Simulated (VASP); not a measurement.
```xyz
2
Lattice="0.0000 2.1234 2.1234 2.1234 0.0000 2.1234 2.1234 2.1234 0.0000" Properties=species:S:1:pos:R:3 pbc="T T T"
Mg     0.0000     0.0000     0.0000
O      2.1234     2.1234     2.1234
```

These are PBE GGA, VASP's PBE PAW potentials (set 64) (plane waves; VASP) values and carry that method's errors. Settings: 600 eV cut-off, 10×10×10 Γ-centred mesh, Gaussian smearing of 0.050 eV, potentials Mg O.

Stress in GPa, positive for a compressed cell; the cube axes lie along x, y and z, and the ions stay on their sites.

```
strain                        σxx    σyy    σzz
--------------------------  -----  -----  -----
none                        -0.24  -0.24  -0.24
εxx = -1.0 %, εzz = -1.0 %   3.65   1.61   3.65
εxx = -2.0 %, εyy = -2.0 %   8.08   8.08   3.55
εxx = +1.0 %, εyy = +1.0 %  -3.65  -3.65  -2.01
```

### Question
Fit C11 and C12 to these rows, and predict the stress for εxx = -4.0 %.

### Answer
Least squares on Δσ_i = −C11 ε_i − C12 (ε_j + ε_k) over all components shown gives C11 = 306 GPa and C12 = 93 GPa, and so σxx, σyy, σzz = 11.99, 3.49, 3.49 GPa. The run gave 13.91, 3.70, 3.70 GPa; the difference is mostly non-linear, as the crystal stiffens under compression. The rows lean to compression too, so the fitted C11 is an effective value that lies above the elastic constant at zero strain.

Left out are shears, moved atoms, failed runs and, from the fit, strains over 2.5 %.

The compound is MgO in the rock salt structure.
